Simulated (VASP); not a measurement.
OSZICAR of a VASP run on CdTe (zinc blende):

**OSZICAR**
```
       N       E                     dE             d eps       ncg     rms          rms(c)
DAV:   1     0.902088223485E+02    0.90209E+02   -0.72587E+03   416   0.961E+02
DAV:   2    -0.266289494069E+01   -0.92872E+02   -0.89916E+02   481   0.259E+02
DAV:   3    -0.622898318874E+01   -0.35661E+01   -0.35601E+01   501   0.543E+01
DAV:   4    -0.626454043377E+01   -0.35557E-01   -0.35555E-01   589   0.469E+00
DAV:   5    -0.626463331403E+01   -0.92880E-04   -0.92880E-04   516   0.224E-01    0.559E+00
DAV:   6    -0.604385655169E+01    0.22078E+00   -0.45778E-01   476   0.909E+00    0.455E+00
DAV:   7    -0.602182983630E+01    0.22027E-01   -0.99297E-02   471   0.237E+00    0.171E+00
DAV:   8    -0.601965654730E+01    0.21733E-02   -0.96164E-03   436   0.139E+00    0.466E-01
DAV:   9    -0.601934753492E+01    0.30901E-03   -0.79238E-04   491   0.329E-01    0.117E-01
DAV:  10    -0.601933735340E+01    0.10182E-04   -0.96130E-05   457   0.970E-02    0.528E-02
DAV:  11    -0.601934156727E+01   -0.42139E-05   -0.18477E-05   464   0.392E-02    0.280E-02
DAV:  12    -0.601934083636E+01    0.73091E-06   -0.17263E-06   449   0.104E-02    0.147E-02
DAV:  13    -0.601934080577E+01    0.30591E-07   -0.46635E-07   446   0.326E-03    0.282E-03
DAV:  14    -0.601934079735E+01    0.84206E-08   -0.52795E-08   486   0.295E-03
   1 F= -.60193408E+01 E0= -.60193408E+01  d E =-.601934E+01
```

Which electronic solver shows in the log?

It is blocked Davidson (ALGO = Normal, or the opening steps of other solvers). The INCAR had ALGO = Normal.

Can the final energy be trusted as converged?

The run converged. It stopped with EDIFF = 1E-8, NELM = 100, NSW = 30 and EDIFFG = -0.001 after 1 ionic step (LDA (Ceperley-Alder, Perdew-Zunger), plane waves, VASP's LDA PAW potentials (set 64)).

The compound is CdTe in the zinc blende structure. This cell is one point of a volume scan, at 1.06 of the reference volume.
